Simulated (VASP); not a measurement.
These are PBE GGA, VASP's PBE PAW potentials (set 64) (plane waves; VASP) values and carry that method's errors.

Input for VASP

File POSCAR:
```
Ni
1
    0.0000000000     1.7414450000     1.7102100000
    1.7413430000     0.0000000000     1.7102100000
    1.7413430000     1.7414450000     0.0000000000
Ni
1
Direct
  0.0000000000   0.0000000000   0.0000000000
```

**INCAR**
```
! general
SYSTEM  = Ni
PREC    = Accurate
ENCUT   = 400
LREAL   = .FALSE.
LASPH   = .TRUE.
NBANDS  = 6

! electronic loop
EDIFF   = 1E-6
NELM    = 100
ALGO    = Normal
LMAXMIX = 4

! smearing
ISMEAR  = 1
SIGMA   = 0.1

! functional
GGA     = PE

! spin
ISPIN   = 2
MAGMOM  = 0.8

! ions
ISIF    = 2

! output
LWAVE   = .FALSE.
LCHARG  = .FALSE.
LORBIT  = 10
```

### KPOINTS
```
Automatic mesh
0
Gamma
16 16 16
0 0 0
```

POTCAR, in this order: Ni (PBE.64 set). Program: vasp_std.

Output of the run:

File OSZICAR:
```
       N       E                     dE             d eps       ncg     rms          rms(c)
DAV:   1     0.292766171477E+02    0.29277E+02   -0.40514E+03 15438   0.178E+03
DAV:   2    -0.618117514186E+01   -0.35458E+02   -0.34779E+02 15030   0.260E+02
DAV:   3    -0.646889051003E+01   -0.28772E+00   -0.28625E+00 15324   0.311E+01
DAV:   4    -0.647525702601E+01   -0.63665E-02   -0.63663E-02 18648   0.432E+00
DAV:   5    -0.647539592639E+01   -0.13890E-03   -0.13890E-03 15954   0.453E-01    0.103E+01
DAV:   6    -0.575301490737E+01    0.72238E+00   -0.16546E+01 14904   0.977E+01    0.560E+00
DAV:   7    -0.547471977492E+01    0.27830E+00   -0.25202E+00 14904   0.361E+01    0.207E+00
DAV:   8    -0.545808235028E+01    0.16637E-01   -0.19899E-02 16866   0.249E+00    0.976E-01
DAV:   9    -0.545585753232E+01    0.22248E-02   -0.17013E-03 18876   0.593E-01    0.253E-01
DAV:  10    -0.545536600914E+01    0.49152E-03   -0.55409E-04 16728   0.309E-01    0.272E-02
DAV:  11    -0.545536554528E+01    0.46386E-06   -0.20842E-05 18162   0.683E-02    0.299E-02
DAV:  12    -0.545536578416E+01   -0.23888E-06   -0.80280E-07  7470   0.195E-02
   1 F= -.54553658E+01 E0= -.54554328E+01  d E =0.201075E-03  mag=     0.5860
```

File OUTCAR:
```
------------------------ aborting loop because EDIFF is reached ----------------------------------------
  FORCE on cell =-STRESS in cart. coord.  units (eV):
  Direction    XX          YY          ZZ          XY          YZ          ZX
  --------------------------------------------------------------------------------------
  Total        0.5793608      0.5787760      0.7254341      0.0000000      0.0000000      0.0000000
  in kB       89.4924024     89.4020649    112.0559833      0.0000000      0.0000000      0.0000000
  external PRESSURE =      96.9834835 kB  Pullay stress =       0.0000000 kB
  volume of cell :       10.37
      direct lattice vectors                 reciprocal lattice vectors
     0.000000000  1.741445000  1.710210000    -0.287134700  0.287117882  0.292361757
     1.741343000  0.000000000  1.710210000     0.287134700 -0.287117882  0.292361757
     1.741343000  1.741445000  0.000000000     0.287134700  0.287117882 -0.292361757
 POSITION                                       TOTAL-FORCE (eV/Angst)
 -----------------------------------------------------------------------------------
      0.00000      0.00000      0.00000         0.000000      0.000000      0.000000
 -----------------------------------------------------------------------------------
    total drift:                                0.000000      0.000000      0.000000
  FREE ENERGIE OF THE ION-ELECTRON SYSTEM (eV)
  ---------------------------------------------------
  free  energy   TOTEN  =        -5.4553657842 eV

  energy  without entropy=       -5.4555668593  energy(sigma->0) =       -5.45543281

 total charge

# of ion       s       p       d       tot
------------------------------------------
    1        0.518   0.541   8.337   9.397

 magnetization (x)

# of ion       s       p       d       tot
------------------------------------------
    1       -0.007  -0.025   0.625   0.593
```
(Selected blocks of OUTCAR.)

File OUTCAR:
```
 val. band max:       10.0831686660   @ k =  -0.0625   0.4375   0.4375

 cond. band min:      10.0856603458   @ k =  -0.3125   0.0625   0.0000


 Fermi energy:        10.0832716039

 spin component 1

 k-point     1 :       0.0000    0.0000    0.0000
  band No.  band energies     occupation
      1       0.7215      1.00000
      2       7.4996      1.00000
      3       7.5000      1.00000
      4       7.6166      1.00000
      5       8.7328      1.00000
      6       8.8608      1.00000

 k-point     2 :       0.0625    0.0000   -0.0000
  band No.  band energies     occupation
      1       0.8800      1.00000
      2       7.4759      1.00000
      3       7.5363      1.00000
      4       7.6341      1.00000
      5       8.7189      1.00000
      6       8.8432      1.00000

 k-point     3 :       0.1250    0.0000   -0.0000
  band No.  band energies     occupation
      1       1.3460      1.00000
      2       7.3773      1.00000
      3       7.6273      1.00000
      4       7.7132      1.00000
      5       8.6955      1.00000
      6       8.8063      1.00000

 k-point     4 :       0.1875    0.0000    0.0000
  band No.  band energies     occupation
      1       2.0866      1.00000
      2       7.2482      1.00000
      3       7.7137      1.00000
      4       7.8060      1.00000
      5       8.7181      1.00000
      6       8.8002      1.00000

 k-point     5 :       0.2500    0.0000   -0.0000
  band No.  band energies     occupation
      1       3.0230      1.00000
      2       7.1875      1.00000
      3       7.7258      1.00000
      4       7.8347      1.00000
      5       8.8474      1.00000
      6       8.8890      1.00000

 k-point     6 :       0.3125   -0.0000   -0.0000
  band No.  band energies     occupation
      1       3.9739      1.00000
      2       7.3737      1.00000
      3       7.6631      1.00000
      4       7.7846      1.00000
...
```

The compound is Ni in the fcc structure. The cell was not relaxed at this level: it is compressed and slightly strained from cubic to face-centred orthorhombic. The run is one of a series of settings (NBANDS = 6 against the base run), some of them coarse on purpose. VASP warned that the highest band is occupied, so more bands are needed.
